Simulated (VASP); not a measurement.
Wanted: an ASE script for a VASP 6.6.1 run.

```yaml
Task: relaxation of the atoms
Functional: r2SCAN
Potentials_or_basis: VASP PAW PBE potentials, release 64 (Ba_sv, H, Rh_pv)
Cutoff: 520 eV
k_mesh: 5 × 5 × 5
Occupations: gaussian, width 0.05 eV
Spin: no spin polarisation
Optimiser: LBFGS
Further_INCAR_settings: ALGO = Normal; EDIFF = 1.00e-06
```

The structure of BaHRh lies in POSCAR:

```
BaHRh
1.0
    3.7663947300      0.0000000000      0.0000000000
    0.0000000000      3.7663947300      0.0000000000
    0.0000000000      0.0000000000      3.8438360900
Ba H Rh
1 1 1
Direct
    0.0246100000      0.0188000000      0.0025430000
    0.4969570000      0.5004180000     -0.0023100000
    0.5177630000      0.4882310000      0.4927050000
```

The cell was built by a generator and needn't be a form met in nature.

The cell isn't the ideal one: atoms moved at random, drawn with an rms of 0.1 Å.

These files were run (other wordings do the same):

run.py

```python
from ase.calculators.vasp import Vasp
from ase.io import read
from ase.optimize import LBFGS

atoms = read('POSCAR')
calc = Vasp(
    directory='calc',
    xc='r2scan',
    pp='PBE',
    setups='recommended',
    prec='Accurate',
    encut=520,
    ediff=1e-06,
    ismear=0,
    sigma=0.05,
    lreal=False,
    lasph=True,
    nelm=80,
    algo='Normal',
    isif=2,
    lwave=False,
    lcharg=False,
    lmixtau=True,
    kpts=[5, 5, 5],
    gamma=True,
)
atoms.calc = calc
opt = LBFGS(atoms, trajectory='relax.traj')
converged = opt.run(fmax=0.005, steps=40)
print('converged:', converged)

print('energy (eV):', atoms.get_potential_energy())
print('free energy (eV):', atoms.get_potential_energy(force_consistent=True))
print('forces (eV/A):')
print(atoms.get_forces())
print('stress (eV/A^3, Voigt):', atoms.get_stress())
print('Fermi level (eV):', calc.get_fermi_level())
print('cell (A, degrees):', atoms.cell.cellpar())
print('volume (A^3):', atoms.get_volume())
print('scaled positions:')
print(atoms.get_scaled_positions())
```

Potentials or basis: VASP PAW PBE potentials, release 64 (Ba_sv, H, Rh_pv).

Run with:

```bash
$ python run.py
```

Results of the run:

```
Energy gained by relaxing    : 13.1 meV/atom
Ionic steps                  : 8
Pressure after relaxing      : 2.7 GPa
Largest force after relaxing : 0.004 eV/Å
Band gap on the k mesh       : none (metal or under the smearing width)
```

Caveat: the PAW data sets were made with another functional, which shifts forces and pressure a little.

Wall time 12 min on 1 thread of Intel(R) Xeon(R) 6975P-C (Granite Rapids), with other jobs on the host, peak memory 0.21 GiB.
